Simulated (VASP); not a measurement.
A cell of CdF$_{2}$ (fluorite) near equilibrium:

```yaml
crystal:
  lattice:
    - [0.00000, 2.74637, 2.74637]
    - [2.74637, 0.00000, 2.74637]
    - [2.74637, 2.74637, 0.00000]
  atoms:
    - { symbol: Cd, position: [0.00000, 0.00000, 0.00000] }
    - { symbol: F, position: [0.25000, 0.25000, 0.25000] }
    - { symbol: F, position: [0.75000, 0.75000, 0.75000] }
```

Computed with PBE GGA, VASP's PBE PAW potentials (set 64) (plane waves; VASP).

```csv
run,ΔE (meV/atom),σxx,σyy,σzz,"largest shear component, with its sign (GPa)",largest force (eV/Å),gap (eV)
as it is,0.0,-0.23,-0.23,-0.23,0.00,0.000,2.88
after one change,0.1,-0.22,-0.22,-0.22,-0.20,0.013,2.88
```
Stress is in GPa, positive when the cell is compressed; gaps are those on the k-mesh, and 0.00 means metallic.

Task: Which change was made?
A) shear strain γ_xz = +4.0 %
B) shear strain γ_xz = +1.0 %
C) isotropic strain of +3.0 %
D) biaxial strain of -3.0 % in the xz plane

Result: B, shear strain γ_xz = +1.0 %

The compound is CdF2 in the fluorite structure.
